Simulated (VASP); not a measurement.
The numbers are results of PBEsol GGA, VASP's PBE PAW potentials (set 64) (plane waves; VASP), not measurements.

Input for VASP

**POSCAR**
```
BaGe3
6.7641250
  1.0000000000   0.0000000000   0.0000000000
 -0.5000000739   0.8660253913   0.0000000000
  0.0000000000   0.0000000000   0.7365234971
Ba Ge
2 6
Cart
  0.5000004754   0.2886748418   0.1841308743
 -0.0000005493   0.5773505495   0.5523926228
  0.4999999446   0.6487829219   0.5523926228
 -0.0000000185   0.2172424694   0.1841308743
 -0.3118625646   0.7574041566   0.1841308743
  0.8118624907   0.1086212347   0.5523926228
  0.1881374907   0.1086212347   0.5523926228
  0.3118624354   0.7574041566   0.1841308743
```

**INCAR**
```
SYSTEM = BaGe3
PREC = Accurate
ENCUT = 300
EDIFF = 1E-6
NELM = 100
ALGO = Normal
LREAL = .FALSE.
LASPH = .TRUE.
ISMEAR = 0
SIGMA = 0.1
GGA = PS
LMAXMIX = 4
LWAVE = .FALSE.
LCHARG = .FALSE.
ISIF = 2
```

### KPOINTS
```
Automatic mesh
0
Gamma
3 3 4
0 0 0
```

POTCAR, in this order: Ba_sv Ge_d (PBE.64 set). Program: vasp_std.

Output of the run:

File OUTCAR:
```
 ion  position               nearest neighbor table
   1  0.667  0.333  0.250-   4 3.42   8 3.42   5 3.42   5 3.42   4 3.42   8 3.42   6 3.48   6 3.48
                             7 3.48   7 3.48   3 3.48   3 3.48   2 4.63   2 4.63   2 4.63   2 4.63
   2  0.333  0.667  0.750-   3 3.42   7 3.42   6 3.42   6 3.42   3 3.42   7 3.42   5 3.48   5 3.48
                             8 3.48   8 3.48   4 3.48   4 3.48   1 4.63   1 4.63   1 4.63   1 4.63
   3  0.875  0.749  0.750-   7 2.55   6 2.55   5 2.89   5 2.89   8 2.89   8 2.89   2 3.42   2 3.42
                             1 3.48   1 3.48
   4  0.125  0.251  0.250-   8 2.55   5 2.55   6 2.89   6 2.89   7 2.89   7 2.89   1 3.42   1 3.42
                             2 3.48   2 3.48
   5  0.125  0.875  0.250-   8 2.55   4 2.55   3 2.89   3 2.89   7 2.89   7 2.89   1 3.42   1 3.42
                             2 3.48   2 3.48
   6  0.875  0.125  0.750-   7 2.55   3 2.55   4 2.89   4 2.89   8 2.89   8 2.89   2 3.42   2 3.42
                             1 3.48   1 3.48
   7  0.251  0.125  0.750-   3 2.55   6 2.55   5 2.89   5 2.89   4 2.89   4 2.89   2 3.42   2 3.42
                             1 3.48   1 3.48
   8  0.749  0.875  0.250-   4 2.55   5 2.55   6 2.89   6 2.89   3 2.89   3 2.89   1 3.42   1 3.42
                             2 3.48   2 3.48
  LATTYP: Found a hexagonal cell.
 ALAT       =     6.7641250000
 C/A-ratio  =     0.7365234971
 Subroutine PRICEL returns:
 Original cell was already a primitive cell.
 Subroutine GETGRP returns: Found 24 space group operations
The static configuration has the point symmetry D_3d.
 The point group associated with its full space group is D_6h.
...
```

**OSZICAR**
```
       N       E                     dE             d eps       ncg     rms          rms(c)
DAV:   1     0.108892812679E+04    0.10889E+04   -0.35761E+04  1372   0.292E+03
DAV:   2     0.168138579982E+03   -0.92079E+03   -0.89336E+03  1116   0.782E+02
DAV:   3    -0.224657708801E+02   -0.19060E+03   -0.18659E+03  1284   0.211E+02
DAV:   4    -0.365887231549E+02   -0.14123E+02   -0.14041E+02  1440   0.633E+01
DAV:   5    -0.371003687841E+02   -0.51165E+00   -0.51108E+00  1648   0.108E+01    0.744E+00
DAV:   6    -0.369208193599E+02    0.17955E+00   -0.22148E-01  1502   0.405E+00    0.421E+00
DAV:   7    -0.368371988932E+02    0.83620E-01   -0.14779E-01  1496   0.305E+00    0.374E-01
DAV:   8    -0.368375947446E+02   -0.39585E-03   -0.26095E-02  1372   0.138E+00    0.148E-01
DAV:   9    -0.368376669202E+02   -0.72176E-04   -0.13141E-03  1608   0.230E-01    0.525E-02
DAV:  10    -0.368377028018E+02   -0.35882E-04   -0.14861E-04  1378   0.708E-02    0.158E-02
DAV:  11    -0.368377029831E+02   -0.18127E-06   -0.24414E-05  1456   0.447E-02    0.432E-03
DAV:  12    -0.368377031022E+02   -0.11913E-06   -0.14008E-06   882   0.782E-03
   1 F= -.36837703E+02 E0= -.36821628E+02  d E =-.321495E-01
```

OUTCAR:
```
------------------------ aborting loop because EDIFF is reached ----------------------------------------
  FORCE on cell =-STRESS in cart. coord.  units (eV):
  Direction    XX          YY          ZZ          XY          YZ          ZX
  --------------------------------------------------------------------------------------
  Total        3.4167225      3.4167224     -5.0369946     -0.0000003      0.0000000     -0.0000000
  in kB       27.7311698     27.7311690    -40.8817952     -0.0000024      0.0000000     -0.0000000
  external PRESSURE =       4.8601812 kB  Pullay stress =       0.0000000 kB
  volume of cell :      197.40
      direct lattice vectors                 reciprocal lattice vectors
     6.764125000  0.000000000  0.000000000     0.147838782  0.085354774  0.000000000
    -3.382063000  5.857904000  0.000000000     0.000000000  0.170709523  0.000000000
     0.000000000  0.000000000  4.981937000     0.000000000  0.000000000  0.200725140
 POSITION                                       TOTAL-FORCE (eV/Angst)
 -----------------------------------------------------------------------------------
      3.38207      1.95263      1.24548         0.000000     -0.000000      0.000000
     -0.00000      3.90527      3.73645        -0.000000      0.000000      0.000000
      3.38206      4.38845      3.73645         0.000000     -1.126739      0.000000
     -0.00000      1.46946      1.24548        -0.000000      1.126739      0.000000
     -2.10948      5.12318      1.24548         0.975785     -0.563370     -0.000000
      5.49154      0.73473      3.73645        -0.975785      0.563370      0.000000
      1.27259      0.73473      3.73645         0.975785      0.563370     -0.000000
      2.10948      5.12318      1.24548        -0.975785     -0.563370     -0.000000
 -----------------------------------------------------------------------------------
    total drift:                                0.001124     -0.000649      0.001662
  FREE ENERGIE OF THE ION-ELECTRON SYSTEM (eV)
  ---------------------------------------------------
  free  energy   TOTEN  =       -36.8377031022 eV

  energy  without entropy=      -36.8055536400  energy(sigma->0) =      -36.82162837
```
(Selected blocks of OUTCAR.)

OUTCAR:
```
 val. band max:        5.2194876617   @ k =   0.3333   0.3333   0.2500

 cond. band min:       5.2650633190   @ k =   0.0000   0.0000   0.5000


 Fermi energy:         5.2289374213

 k-point     1 :       0.0000    0.0000    0.0000
  band No.  band energies     occupation
      1     -22.8500      2.00000
      2     -22.8183      2.00000
      3     -19.7955      2.00000
      4     -19.7676      2.00000
      5     -19.7473      2.00000
      6     -19.7472      2.00000
      7     -19.7472      2.00000
      8     -19.7046      2.00000
      9     -19.7046      2.00000
     10     -19.6968      2.00000
     11     -19.6967      2.00000
     12     -19.6858      2.00000
     13     -19.6838      2.00000
     14     -19.6838      2.00000
     15     -19.6745      2.00000
     16     -19.6737      2.00000
     17     -19.6732      2.00000
     18     -19.6535      2.00000
     19     -19.6534      2.00000
     20     -19.6139      2.00000
     21     -19.6139      2.00000
     22     -19.6114      2.00000
     23     -19.6114      2.00000
     24     -19.6074      2.00000
     25     -19.6074      2.00000
     26     -19.5783      2.00000
     27     -19.5660      2.00000
     28     -19.5660      2.00000
     29     -19.5394      2.00000
     30     -19.5394      2.00000
     31     -19.5038      2.00000
     32     -19.4961      2.00000
     33      -8.3244      2.00000
     34      -8.3244      2.00000
     35      -8.1841      2.00000
     36      -8.1841      2.00000
     37      -8.1661      2.00000
     38      -8.0881      2.00000
     39      -8.0020      2.00000
     40      -3.8018      2.00000
     41      -3.8018      2.00000
     42      -3.3594      2.00000
     43      -0.3957      2.00000
     44      -0.3957      2.00000
     45      -0.2641      2.00000
     46       0.4199      2.00000
     47       2.3061      2.00000
     48       2.8923      2.00000
     49       2.8924      2.00000
     50       2.9464      2.00000
     51       2.9465      2.00000
...
```

At this cut-off the stress carries a Pulay error, which pulls relaxed volumes low. Unless said otherwise, spin-orbit coupling is left out, though it shifts the bands of the heavy elements here.

The structure comes from a computed database's BaGe3 entry (P6_3/mmc); how it stands against other phases isn't given here. Neither the cell nor the atoms were relaxed at this level, and the forces on Ge are large. The run gives a metal: the printed band maximum and minimum are only the mesh levels nearest the Fermi energy, not the edges of a gap. The k-mesh is coarse (spacing up to 0.36 per Å, 2π included), so the numbers may not be converged in it.
